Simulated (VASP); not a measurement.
OSZICAR of a VASP run on C (graphite):

### OSZICAR
```
       N       E                     dE             d eps       ncg     rms          rms(c)
DAV:   1     0.515373980001E+02    0.51537E+02   -0.85223E+03   672   0.125E+03
DAV:   2    -0.373558109380E+02   -0.88893E+02   -0.81419E+02   988   0.233E+02
DAV:   3    -0.413191819129E+02   -0.39634E+01   -0.39227E+01   860   0.493E+01
DAV:   4    -0.413670126027E+02   -0.47831E-01   -0.47793E-01   840   0.635E+00
DAV:   5    -0.413679555705E+02   -0.94297E-03   -0.94284E-03   824   0.883E-01    0.978E+00
DAV:   6    -0.391633085047E+02    0.22046E+01   -0.21543E+00   808   0.103E+01    0.568E+00
DAV:   7    -0.384598843739E+02    0.70342E+00   -0.23523E+00   756   0.109E+01    0.149E+00
DAV:   8    -0.384681889021E+02   -0.83045E-02   -0.88473E-02   796   0.205E+00    0.151E-01
DAV:   9    -0.384678645602E+02    0.32434E-03   -0.16805E-03   832   0.342E-01    0.797E-02
DAV:  10    -0.384680944400E+02   -0.22988E-03   -0.38955E-04   848   0.154E-01    0.390E-02
DAV:  11    -0.384681035743E+02   -0.91342E-05   -0.11776E-05   844   0.285E-02    0.486E-03
DAV:  12    -0.384681049018E+02   -0.13275E-05   -0.15283E-06   856   0.100E-02    0.338E-03
DAV:  13    -0.384681050514E+02   -0.14964E-06   -0.24942E-07   840   0.395E-03    0.140E-03
DAV:  14    -0.384681049615E+02    0.89866E-07   -0.17415E-08   592   0.110E-03
   1 F= -.38468105E+02 E0= -.38468105E+02  d E =-.384681E+02
       N       E                     dE             d eps       ncg     rms          rms(c)
DAV:   1    -0.389946840361E+02   -0.52658E+00   -0.18295E+01   672   0.375E+01    0.261E+00
DAV:   2    -0.387050776296E+02    0.28961E+00   -0.41754E-01   812   0.506E+00    0.151E+00
DAV:   3    -0.385742878171E+02    0.13079E+00   -0.40445E-01   772   0.441E+00    0.371E-01
DAV:   4    -0.385748762422E+02   -0.58843E-03   -0.19406E-02   780   0.103E+00    0.122E-01
DAV:   5    -0.385738885928E+02    0.98765E-03   -0.31469E-03   828   0.405E-01    0.252E-02
DAV:   6    -0.385739066011E+02   -0.18008E-04   -0.90603E-05   820   0.759E-02    0.181E-02
DAV:   7    -0.385739082236E+02   -0.16225E-05   -0.27971E-05   812   0.406E-02    0.573E-03
DAV:   8    -0.385739081628E+02    0.60755E-07   -0.10209E-06   820   0.863E-03    0.118E-03
DAV:   9    -0.385739082782E+02   -0.11534E-06   -0.34860E-08   596   0.162E-03    0.870E-04
DAV:  10    -0.385739083383E+02   -0.60081E-07   -0.26032E-08   560   0.134E-03
   2 F= -.38573908E+02 E0= -.38573908E+02  d E =-.105803E+00
       N       E                     dE             d eps       ncg     rms          rms(c)
DAV:   1    -0.385937176032E+02   -0.19809E-01   -0.60630E-01   672   0.665E+00    0.466E-01
DAV:   2    -0.385838372629E+02    0.98803E-02   -0.13330E-02   792   0.898E-01    0.271E-01
DAV:   3    -0.385792744140E+02    0.45628E-02   -0.14206E-02   772   0.827E-01    0.715E-02
DAV:   4    -0.385792531307E+02    0.21283E-04   -0.54198E-04   788   0.174E-01    0.278E-02
DAV:   5    -0.385792405446E+02    0.12586E-04   -0.42050E-05   840   0.553E-02    0.462E-03
DAV:   6    -0.385792416084E+02   -0.10638E-05   -0.19596E-06   812   0.105E-02    0.392E-03
DAV:   7    -0.385792419830E+02   -0.37461E-06   -0.11581E-06   820   0.848E-03    0.464E-04
DAV:   8    -0.385792419863E+02   -0.33233E-08   -0.27211E-08   552   0.147E-03
   3 F= -.38579242E+02 E0= -.38579242E+02  d E =-.111137E+00
```

Task: Which electronic solver shows in the log?

Result: It is blocked Davidson (ALGO = Normal, or the opening steps of other solvers). The INCAR had ALGO = Normal.

Task: Can the final energy be trusted as converged?

Result: Only as far as the thresholds go: the calculation finished and met them. They don't test the k-mesh (10 × 10 × 3 here) or the cutoff (520 eV), and the cell changed shape at fixed volume on a plane-wave basis chosen for the starting cell, so a fresh single-point run on the final cell should give the energy. It stopped with EDIFF = 1E-7, NELM = 100, NSW = 30 and EDIFFG = -0.01 after 3 ionic steps (PBEsol GGA, plane waves, VASP's PBE PAW potentials (set 64)). Without a dispersion term in the relaxation, distances and binding between the weakly bound layers, chains or molecules are unreliable, and so is what depends on them.

The compound is C in the graphite structure. This cell is one point of a volume scan, at 0.94 of the reference volume. Symmetry was kept, so distortions that lower it aren't found.
